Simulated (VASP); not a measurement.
These are r2SCAN meta-GGA, VASP's PBE PAW potentials (set 64) (plane waves; VASP 6.6.1) values and carry that method's errors.

Input for VASP

**KPOINTS**
```
Automatic mesh
0
Gamma
7 7 2
0 0 0
```

### POSCAR
```
MoTe2
1
    1.7475047346    -3.0267665744     0.0000000000
    1.7475047346     3.0267665744    -0.0000000000
   -0.0000000000     0.0000000000    13.9663405304
Te Mo
4 2
Direct
  0.3333330000   0.6666670000   0.8792264833
  0.6666670000   0.3333330000   0.3792264833
  0.6666670000   0.3333330000   0.1207735167
  0.3333330000   0.6666670000   0.6207735167
  0.3333330000   0.6666670000   0.2500000000
  0.6666670000   0.3333330000   0.7500000000
```

INCAR:
```
SYSTEM = MoTe2
PREC = Accurate; ENCUT = 400; LREAL = .FALSE.
LASPH = .TRUE.
EDIFF = 1E-6; NELM = 100; ALGO = Normal
LMAXMIX = 4; LMIXTAU = .TRUE.
ISMEAR = 0; SIGMA = 0.05
METAGGA = R2SCAN
IBRION = 2; NSW = 60; ISIF = 3
EDIFFG = -0.02
LWAVE = .FALSE.; LCHARG = .FALSE.
```

POTCAR, in this order: Te Mo_sv (PBE.64 set). Program: vasp_std.

Output

**OSZICAR**
```
...
   7 F= -.15563234E+03 E0= -.15563234E+03  d E =-.204430E-01
       N       E                     dE             d eps       ncg     rms          rms(c)
DAV:   1    -0.156147750307E+03   -0.51541E+00   -0.23080E+01   999   0.302E+01    0.643E+00
DAV:   2    -0.155797223694E+03    0.35053E+00   -0.54087E+00  1221   0.121E+01    0.438E+00
DAV:   3    -0.155611965285E+03    0.18526E+00   -0.87944E-01  1118   0.395E+00    0.101E+00
DAV:   4    -0.155625664027E+03   -0.13699E-01   -0.13655E-01  1056   0.179E+00    0.856E-01
DAV:   5    -0.155629157087E+03   -0.34931E-02   -0.10828E-02  1215   0.603E-01    0.760E-01
DAV:   6    -0.155633712066E+03   -0.45550E-02   -0.49906E-03  1234   0.382E-01    0.362E-01
DAV:   7    -0.155636155141E+03   -0.24431E-02   -0.29221E-03  1107   0.317E-01    0.191E-01
DAV:   8    -0.155637048697E+03   -0.89356E-03   -0.59098E-04  1156   0.150E-01    0.104E-01
DAV:   9    -0.155637561659E+03   -0.51296E-03   -0.17620E-04  1091   0.903E-02    0.420E-02
DAV:  10    -0.155637644964E+03   -0.83306E-04   -0.61570E-05  1144   0.445E-02    0.124E-02
DAV:  11    -0.155637652972E+03   -0.80074E-05   -0.58141E-06  1011   0.142E-02    0.106E-02
DAV:  12    -0.155637660567E+03   -0.75952E-05   -0.25423E-06   852   0.114E-02    0.312E-03
DAV:  13    -0.155637665106E+03   -0.45387E-05   -0.69904E-07   545   0.576E-03    0.609E-04
DAV:  14    -0.155637662699E+03    0.24067E-05   -0.34458E-07   517   0.470E-03    0.152E-03
DAV:  15    -0.155637665739E+03   -0.30401E-05   -0.14552E-07   510   0.340E-03    0.882E-04
DAV:  16    -0.155637664632E+03    0.11071E-05   -0.29466E-08   496   0.116E-03    0.644E-04
DAV:  17    -0.155637664999E+03   -0.36655E-06   -0.97237E-09   496   0.491E-04
   8 F= -.15563766E+03 E0= -.15563766E+03  d E =-.257713E-01
       N       E                     dE             d eps       ncg     rms          rms(c)
DAV:   1    -0.156093292400E+03   -0.45563E+00   -0.10537E+01  1068   0.241E+01    0.525E+00
DAV:   2    -0.155863853619E+03    0.22944E+00   -0.62199E+00  1202   0.126E+01    0.404E+00
DAV:   3    -0.155572020927E+03    0.29183E+00   -0.11832E+00  1149   0.429E+00    0.901E-01
DAV:   4    -0.155601213690E+03   -0.29193E-01   -0.11702E-01  1183   0.135E+00    0.471E-01
DAV:   5    -0.155601980352E+03   -0.76666E-03   -0.24330E-02  1229   0.884E-01    0.371E-01
DAV:   6    -0.155613630714E+03   -0.11650E-01   -0.46761E-03  1219   0.359E-01    0.163E-01
DAV:   7    -0.155617939393E+03   -0.43087E-02   -0.22858E-03  1137   0.281E-01    0.866E-02
DAV:   8    -0.155620354272E+03   -0.24149E-02   -0.17622E-03  1110   0.233E-01    0.524E-02
DAV:   9    -0.155620682424E+03   -0.32815E-03   -0.96934E-05  1106   0.565E-02    0.347E-02
DAV:  10    -0.155620523436E+03    0.15899E-03   -0.11505E-05  1061   0.210E-02    0.448E-02
DAV:  11    -0.155621184232E+03   -0.66080E-03   -0.30773E-04   992   0.110E-01    0.203E-02
DAV:  12    -0.155621233628E+03   -0.49396E-04   -0.30503E-05   955   0.362E-02    0.220E-02
DAV:  13    -0.155621237466E+03   -0.38385E-05   -0.12469E-06   658   0.713E-03    0.174E-02
DAV:  14    -0.155621234324E+03    0.31425E-05   -0.38469E-06   875   0.122E-02    0.106E-02
DAV:  15    -0.155621239972E+03   -0.56486E-05   -0.58804E-06   998   0.115E-02    0.482E-03
DAV:  16    -0.155621238837E+03    0.11355E-05   -0.15397E-07   496   0.245E-03    0.409E-03
DAV:  17    -0.155621238435E+03    0.40192E-06   -0.27924E-07   496   0.324E-03
   9 F= -.15562124E+03 E0= -.15562124E+03  d E =0.164266E-01
       N       E                     dE             d eps       ncg     rms          rms(c)
DAV:   1    -0.155929250563E+03   -0.30801E+00   -0.67975E+00  1049   0.194E+01    0.446E+00
DAV:   2    -0.155725106699E+03    0.20414E+00   -0.27332E+00  1174   0.885E+00    0.283E+00
DAV:   3    -0.155615153083E+03    0.10995E+00   -0.56824E-01  1157   0.301E+00    0.720E-01
DAV:   4    -0.155622054432E+03   -0.69013E-02   -0.44403E-02  1013   0.111E+00    0.357E-01
DAV:   5    -0.155622533733E+03   -0.47930E-03   -0.95265E-03  1201   0.592E-01    0.334E-01
DAV:   6    -0.155635157023E+03   -0.12623E-01   -0.65797E-03  1135   0.470E-01    0.116E-01
DAV:   7    -0.155637003695E+03   -0.18467E-02   -0.20193E-03  1212   0.255E-01    0.531E-02
DAV:   8    -0.155638091417E+03   -0.10877E-02   -0.94761E-04  1137   0.186E-01    0.452E-02
DAV:   9    -0.155638436697E+03   -0.34528E-03   -0.23637E-04  1068   0.101E-01    0.862E-03
DAV:  10    -0.155638521263E+03   -0.84566E-04   -0.22863E-05  1154   0.338E-02    0.893E-03
DAV:  11    -0.155638551852E+03   -0.30589E-04   -0.20734E-05   894   0.328E-02    0.333E-03
DAV:  12    -0.155638557246E+03   -0.53938E-05   -0.80728E-07   573   0.615E-03    0.189E-03
DAV:  13    -0.155638553976E+03    0.32698E-05   -0.39354E-07   538   0.413E-03    0.611E-04
DAV:  14    -0.155638557263E+03   -0.32875E-05   -0.21964E-07   538   0.350E-03    0.323E-04
DAV:  15    -0.155638556208E+03    0.10554E-05   -0.50247E-08   510   0.136E-03    0.166E-04
DAV:  16    -0.155638556789E+03   -0.58070E-06   -0.16556E-08   496   0.721E-04
  10 F= -.15563856E+03 E0= -.15563856E+03  d E =-.891790E-03
       N       E                     dE             d eps       ncg     rms          rms(c)
DAV:   1    -0.155640667909E+03   -0.21117E-02   -0.11055E-01   992   0.214E+00    0.370E-01
DAV:   2    -0.155639044498E+03    0.16234E-02   -0.66363E-03  1147   0.425E-01    0.171E-01
DAV:   3    -0.155638983149E+03    0.61349E-04   -0.95954E-04  1176   0.174E-01    0.732E-02
DAV:   4    -0.155638890615E+03    0.92534E-04   -0.45912E-04  1138   0.107E-01    0.599E-02
DAV:   5    -0.155638891768E+03   -0.11535E-05   -0.13774E-04  1156   0.572E-02    0.103E-02
DAV:   6    -0.155638896351E+03   -0.45826E-05   -0.20239E-05  1125   0.249E-02    0.541E-03
DAV:   7    -0.155638893687E+03    0.26638E-05   -0.11059E-05  1179   0.195E-02    0.439E-03
DAV:   8    -0.155638898119E+03   -0.44319E-05   -0.44919E-06   984   0.118E-02    0.129E-03
DAV:   9    -0.155638897637E+03    0.48168E-06   -0.36292E-07   517   0.374E-03
  11 F= -.15563890E+03 E0= -.15563890E+03  d E =-.340848E-03
       N       E                     dE             d eps       ncg     rms          rms(c)
DAV:   1    -0.155639752439E+03   -0.85432E-03   -0.50768E-02   992   0.145E+00    0.251E-01
DAV:   2    -0.155639011047E+03    0.74139E-03   -0.30759E-03  1147   0.289E-01    0.117E-01
DAV:   3    -0.155638982676E+03    0.28371E-04   -0.44524E-04  1191   0.118E-01    0.498E-02
DAV:   4    -0.155638936917E+03    0.45758E-04   -0.21280E-04  1146   0.727E-02    0.410E-02
DAV:   5    -0.155638935004E+03    0.19132E-05   -0.63188E-05  1149   0.387E-02    0.703E-03
DAV:   6    -0.155638936980E+03   -0.19757E-05   -0.95174E-06  1132   0.171E-02    0.367E-03
DAV:   7    -0.155638934980E+03    0.19997E-05   -0.50425E-06   941   0.132E-02    0.294E-03
DAV:   8    -0.155638937389E+03   -0.24088E-05   -0.17445E-06   524   0.828E-03    0.551E-04
DAV:   9    -0.155638937053E+03    0.33571E-06   -0.25031E-07   517   0.270E-03
  12 F= -.15563894E+03 E0= -.15563894E+03  d E =-.380265E-03
       N       E                     dE             d eps       ncg     rms          rms(c)
DAV:   1    -0.155641147691E+03   -0.22103E-02   -0.79176E-02   999   0.180E+00    0.357E-01
DAV:   2    -0.155639698452E+03    0.14492E-02   -0.19802E-02  1199   0.747E-01    0.257E-01
DAV:   3    -0.155639022739E+03    0.67571E-03   -0.32784E-03  1143   0.236E-01    0.579E-02
DAV:   4    -0.155639069334E+03   -0.46595E-04   -0.46044E-04  1069   0.105E-01    0.422E-02
DAV:   5    -0.155639080513E+03   -0.11179E-04   -0.36689E-05  1180   0.368E-02    0.381E-02
DAV:   6    -0.155639124249E+03   -0.43736E-04   -0.17478E-05  1040   0.267E-02    0.176E-02
DAV:   7    -0.155639138615E+03   -0.14365E-04   -0.11314E-05   977   0.208E-02    0.662E-03
DAV:   8    -0.155639144397E+03   -0.57819E-05   -0.50965E-06   926   0.126E-02    0.227E-03
DAV:   9    -0.155639144213E+03    0.18371E-06   -0.93699E-07   503   0.665E-03
  13 F= -.15563914E+03 E0= -.15563914E+03  d E =-.207160E-03
```

**OUTCAR**
```
------------------------ aborting loop because EDIFF is reached ----------------------------------------
  FORCE on cell =-STRESS in cart. coord.  units (eV):
  Direction    XX          YY          ZZ          XY          YZ          ZX
  --------------------------------------------------------------------------------------
  Total       -0.0876611     -0.0876610      0.0146980      0.0000000      0.0000000      0.0000000
  in kB       -0.8743318     -0.8743316      0.1465981      0.0000000      0.0000000      0.0000000
  external PRESSURE =      -0.5340218 kB  Pullay stress =       0.0000000 kB
  volume of cell :      160.64
      direct lattice vectors                 reciprocal lattice vectors
     1.781260777 -3.085233731 -0.000000000     0.280700056 -0.162062276 -0.000000000
     1.781260777  3.085233731 -0.000000000     0.280700056  0.162062276 -0.000000000
     0.000000000  0.000000000 14.614886621     0.000000000 -0.000000000  0.068423384
 POSITION                                       TOTAL-FORCE (eV/Angst)
 -----------------------------------------------------------------------------------
      1.78126      1.02841     12.75117         0.000000     -0.000000      0.015890
      1.78126     -1.02841      5.44373        -0.000000      0.000000      0.015890
      1.78126     -1.02841      1.86372         0.000000     -0.000000     -0.015890
      1.78126      1.02841      9.17116        -0.000000     -0.000000     -0.015890
      1.78126      1.02841      3.65372        -0.000000     -0.000000      0.000000
      1.78126     -1.02841     10.96116         0.000000      0.000000      0.000000
 -----------------------------------------------------------------------------------
    total drift:                               -0.000267      0.001643     -0.000026
  FREE ENERGIE OF THE ION-ELECTRON SYSTEM (eV)
  ---------------------------------------------------
  free  energy   TOTEN  =      -155.6391442129 eV

  energy  without entropy=     -155.6391442129  energy(sigma->0) =     -155.63914421

 reached required accuracy - stopping structural energy minimisation
```
(Selected blocks of OUTCAR.)

### CONTCAR
```
MoTe2
   1.00000000000000
     1.7812607768780171   -3.0852337311331559   -0.0000000000000000
     1.7812607768780171    3.0852337311331559   -0.0000000000000000
     0.0000000000000000    0.0000000000000000   14.6148866213948612
  Te              Mo
     4     2
Direct
     0.3333330000000032    0.6666669999999968    0.8724781241180055
     0.6666669999999968    0.3333330000000032    0.3724781241180054
     0.6666669999999968    0.3333330000000032    0.1275218758819946
     0.3333330000000032    0.6666669999999968    0.6275218758819945
     0.3333330000000032    0.6666669999999968    0.2500000000000000
     0.6666669999999968    0.3333330000000032    0.7500000000000000
```

### OUTCAR
```
 val. band max:        7.0914297518   @ k =   0.0000   0.0000   0.0000

 cond. band min:       8.2144456238   @ k =   0.2857   0.1429   0.0000


 Fermi energy:         7.2945439596

 k-point     1 :       0.0000    0.0000    0.0000
  band No.  band energies     occupation
      1     -55.6293      2.00000
      2     -55.6293      2.00000
      3     -29.0507      2.00000
      4     -29.0506      2.00000
      5     -28.9637      2.00000
      6     -28.9637      2.00000
      7     -28.9635      2.00000
      8     -28.9635      2.00000
      9      -6.1911      2.00000
     10      -6.0209      2.00000
     11      -5.1909      2.00000
     12      -4.9082      2.00000
     13       1.3613      2.00000
     14       2.2589      2.00000
     15       4.3502      2.00000
     16       5.1645      2.00000
     17       5.1645      2.00000
     18       5.1733      2.00000
     19       5.1733      2.00000
     20       5.9769      2.00000
     21       5.9769      2.00000
     22       5.9962      2.00000
     23       5.9963      2.00000
     24       6.2738      2.00000
     25       6.4218      2.00000
     26       7.0914      2.00000
     27      10.1183      0.00000
     28      10.1184      0.00000
     29      10.1886      0.00000
     30      10.1886      0.00000
     31      10.3953      0.00000

 k-point     2 :       0.1429   -0.0000    0.0000
  band No.  band energies     occupation
      1     -55.6275      2.00000
      2     -55.6275      2.00000
      3     -29.0453      2.00000
      4     -29.0450      2.00000
      5     -28.9873      2.00000
      6     -28.9872      2.00000
      7     -28.9691      2.00000
      8     -28.9690      2.00000
      9      -5.9052      2.00000
     10      -5.7377      2.00000
     11      -4.9894      2.00000
     12      -4.7230      2.00000
     13       1.6669      2.00000
     14       2.5469      2.00000
     15       4.1214      2.00000
     16       4.5588      2.00000
     17       4.5891      2.00000
...
```

Energy and stress use the plane-wave basis of the starting cell. The band edges are the extremes on the 7×7×2 mesh, which misses K and the points between, so the gap they give is an upper bound for this method. Unless said otherwise, spin-orbit coupling is left out, though it shifts the bands of the heavy elements here.

The compound is MoTe2 in the 2H layered structure. This run relaxes it. Symmetry was kept, so distortions that lower it aren't found. The start is the result of an earlier pass.
